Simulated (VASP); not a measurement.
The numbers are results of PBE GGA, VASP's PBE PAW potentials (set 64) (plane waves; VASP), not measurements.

Input for VASP

INCAR:
```
SYSTEM = ZnSiP2
PREC = Accurate
ENCUT = 300
EDIFF = 1E-6
NELM = 100
ALGO = Normal
LREAL = .FALSE.
LASPH = .TRUE.
ISMEAR = 0
SIGMA = 0.02
GGA = PE
LMAXMIX = 4
LWAVE = .FALSE.
LCHARG = .FALSE.
ISIF = 2
```

File POSCAR:
```
ZnSiP2
1
   -2.7294300000     2.7294300000     5.2768980000
    2.7294300000    -2.7294300000     5.2768980000
    2.7294300000     2.7294300000    -5.2768980000
Zn Si P
2 2 4
Direct
  0.0000000000   0.0000000000   0.0000000000
  0.7500000000   0.2500000000   0.5000000000
  0.5000000000   0.5000000000   0.0000000000
  0.2500000000   0.7500000000   0.5000000000
  0.8750000000   0.8560000000   0.4810000000
  0.1440000000   0.6250000000   0.0190000000
  0.3750000000   0.3940000000   0.5190000000
  0.6060000000   0.1250000000   0.9810000000
```

**KPOINTS**
```
Automatic mesh
0
Gamma
2 2 2
0 0 0
```

POTCAR, in this order: Zn Si P (PBE.64 set). Program: vasp_std.

Output of the run:

File OUTCAR:
```
 ion  position               nearest neighbor table
   1  0.000  0.000  0.000-   7 2.40   6 2.40   8 2.40   5 2.40
   2  0.750  0.250  0.500-   6 2.40   5 2.40   7 2.40   8 2.40
   3  0.500  0.500  0.000-   8 2.28   6 2.28   7 2.28   5 2.28
   4  0.250  0.750  0.500-   5 2.28   6 2.28   7 2.28   8 2.28
   5  0.875  0.856  0.481-   4 2.28   3 2.28   2 2.40   1 2.40
   6  0.144  0.625  0.019-   3 2.28   4 2.28   1 2.40   2 2.40
   7  0.375  0.394  0.519-   3 2.28   4 2.28   2 2.40   1 2.40
   8  0.606  0.125  0.981-   3 2.28   4 2.28   1 2.40   2 2.40
  LATTYP: Found a body centered tetragonal cell.
 ALAT       =     5.4588600000
 C/A-ratio  =     1.9333333333
 Subroutine PRICEL returns:
 Original cell was already a primitive cell.
 Subroutine GETGRP returns: Found  8 space group operations
The static configuration has the point symmetry S_4 .
 The point group associated with its full space group is D_2d.
The dynamic configuration has the point symmetry S_4 .
 Subroutine INISYM returns: Found  8 space group operations
 Subroutine IBZKPT returns following result:
 Found      4 irreducible k-points:

 Following reciprocal coordinates:
            Coordinates               Weight
  0.000000  0.000000  0.000000      1.000000
  0.500000 -0.000000  0.000000      4.000000
  0.500000  0.500000  0.000000      2.000000
  0.500000  0.500000  0.500000      1.000000
   k-points           NKPTS =      4   k-points in BZ     NKDIM =      4   number of bands    NBANDS=     31
   number of dos      NEDOS =    301   number of ions     NIONS =      8
   total plane-waves  NPLWV =  64000
   dimension x,y,z NGX =    40 NGY =   40 NGZ =   40
   dimension x,y,z NGXF=    80 NGYF=   80 NGZF=   80
   ions per type =               2   2   4
   PREC   = accura    normal or accurate (medium, high low for compatibility)
   ISTART =      0    job   : 0-new  1-cont  2-samecut
   ICHARG =      2    charge: 1-file 2-atom 10-const
   ISPIN  =      1    spin polarized calculation?
   LNONCOLLINEAR =      F non collinear calculations
   LSORBIT =      F    spin-orbit coupling
   INIWAV =      1    electr: 0-lowe 1-rand  2-diag
   ENCUT  =  300.0 eV  22.05 Ry    4.70 a.u.   9.23  9.23  9.23*2*pi/ulx,y,z
   NELM   =    100;   NELMIN=  2; NELMDL= -5     # of ELM steps
   EDIFF  = 0.1E-05   stopping-criterion for ELM
   LREAL  =      F    real-space projection
   NLSPLINE    = F    spline interpolate recip. space projectors
   LMAXMIX     =    4 max onsite mixed and CHGCAR
   VOSKOWN=      0    Vosko Wilk Nusair interpolation
   EDIFFG = 0.1E-04   stopping-criterion for IOM
   NSW    =      0    number of steps for IOM
   NBLOCK =      1;   KBLOCK =      1    inner block; outer block
   IBRION =     -1    ionic relax: 0-MD 1-quasi-New 2-CG
   NFREE  =      0    steps in history (QN), initial steepest desc. (CG)
   ISIF   =      2    stress and relaxation
   ISYM   =      2    0-nonsym 1-usesym 2-fastsym
   TEIN   =    0.0    initial temperature
   TEBEG  =    0.0;   TEEND  =   0.0 temperature during run
   SMASS  =  -3.00    Nose mass-parameter (am)
   PSTRESS=    0.0 pullay stress
   NELECT =      52.0000    total number of electrons
   EFERMI =   0.00;   METHOD = LEGACY
   ISMEAR =     0;   SIGMA  =   0.02  broadening in eV -4-tet -1-fermi 0-gaus
   IALGO  =     38    algorithm
   LDIAG  =      T    sub-space diagonalisation (order eigenvalues)
   IMIX   =      4    mixing-type and parameters
     AMIX     =   0.40;   BMIX     =  1.00
     AMIX_MAG =   1.60;   BMIX_MAG =  1.00
     AMIN     =   0.10
   GGA     = PE    functional components
   VOSKOWN =     0    Vosko Wilk Nusair interpolation
   LHFCALC =     F    Hartree Fock is set to
   LHFONE  =     F    Hartree Fock one center treatment
   AEXX    =    0.0000 exact exchange contribution
   IVDW    =     0    specifies the selected vdW correction
   LEPSILON=     F    determine dielectric tensor
...
```

OSZICAR:
```
       N       E                     dE             d eps       ncg     rms          rms(c)
DAV:   1     0.232387225396E+03    0.23239E+03   -0.16710E+04   248   0.113E+03
DAV:   2    -0.159483020986E+02   -0.24834E+03   -0.24251E+03   269   0.271E+02
DAV:   3    -0.376622241088E+02   -0.21714E+02   -0.21600E+02   304   0.860E+01
DAV:   4    -0.381566451901E+02   -0.49442E+00   -0.49367E+00   283   0.138E+01
DAV:   5    -0.381682862973E+02   -0.11641E-01   -0.11639E-01   312   0.205E+00    0.115E+01
DAV:   6    -0.369241374835E+02    0.12441E+01   -0.35962E+00   347   0.466E+01    0.783E+00
DAV:   7    -0.368812055937E+02    0.42932E-01   -0.28107E+00   262   0.902E+00    0.339E+00
DAV:   8    -0.368694333034E+02    0.11772E-01   -0.69993E-02   337   0.211E+00    0.139E+00
DAV:   9    -0.368676996736E+02    0.17336E-02   -0.30516E-02   339   0.207E+00    0.216E-01
DAV:  10    -0.368675810922E+02    0.11858E-03   -0.28113E-03   337   0.820E-01    0.140E-01
DAV:  11    -0.368678910828E+02   -0.30999E-03   -0.93046E-04   290   0.154E-01    0.601E-02
DAV:  12    -0.368679293578E+02   -0.38275E-04   -0.44641E-05   304   0.365E-02    0.271E-02
DAV:  13    -0.368679446614E+02   -0.15304E-04   -0.52467E-05   331   0.897E-02    0.800E-03
DAV:  14    -0.368679440015E+02    0.65997E-06   -0.12039E-05   352   0.523E-02    0.443E-03
DAV:  15    -0.368679446092E+02   -0.60775E-06   -0.22718E-06   210   0.121E-02
   1 F= -.36867945E+02 E0= -.36867945E+02  d E =-.505837E-24
```

OUTCAR:
```
------------------------ aborting loop because EDIFF is reached ----------------------------------------
  FORCE on cell =-STRESS in cart. coord.  units (eV):
  Direction    XX          YY          ZZ          XY          YZ          ZX
  --------------------------------------------------------------------------------------
  Total       -1.2789037     -1.2789037     -1.5042661      0.0000000     -0.0000000      0.0000000
  in kB      -13.0306420    -13.0306420    -15.3268404      0.0000000     -0.0000000      0.0000000
  external PRESSURE =     -13.7960415 kB  Pullay stress =       0.0000000 kB
  volume of cell :      157.25
      direct lattice vectors                 reciprocal lattice vectors
    -2.729430000  2.729430000  5.276898000     0.000000000  0.183188431  0.094752637
     2.729430000 -2.729430000  5.276898000     0.183188431  0.000000000  0.094752637
     2.729430000  2.729430000 -5.276898000     0.183188431  0.183188431  0.000000000
 POSITION                                       TOTAL-FORCE (eV/Angst)
 -----------------------------------------------------------------------------------
      0.00000      0.00000      0.00000        -0.000000      0.000000      0.000000
      0.00000      2.72943      2.63845        -0.000000      0.000000      0.000000
      0.00000      0.00000      5.27690        -0.000000      0.000000      0.000000
      2.72943      0.00000      2.63845         0.000000      0.000000      0.000000
      1.26100      1.36471      6.59612         0.022084      0.000000     -0.000000
      1.36472     -1.26100      3.95767        -0.000000     -0.022084      0.000000
      1.46843      1.36471      1.31922        -0.022084      0.000000      0.000000
      1.36471      3.99043     -1.31922        -0.000000      0.022084     -0.000000
 -----------------------------------------------------------------------------------
    total drift:                               -0.000060     -0.000060     -0.000064
  FREE ENERGIE OF THE ION-ELECTRON SYSTEM (eV)
  ---------------------------------------------------
  free  energy   TOTEN  =       -36.8679446092 eV

  energy  without entropy=      -36.8679446092  energy(sigma->0) =      -36.86794461
```
(Selected blocks of OUTCAR.)

At this cut-off the stress carries a Pulay error, which pulls relaxed volumes low.

The structure is a typed ZnSiP2 crystal. The cell was not relaxed at this level. The k-mesh is coarse (spacing up to 0.81 per Å, 2π included), so the numbers may not be converged in it. The run is one of a series of settings (KPOINTS 2×2×2 Γ-centred mesh against the base run), some of them coarse on purpose.
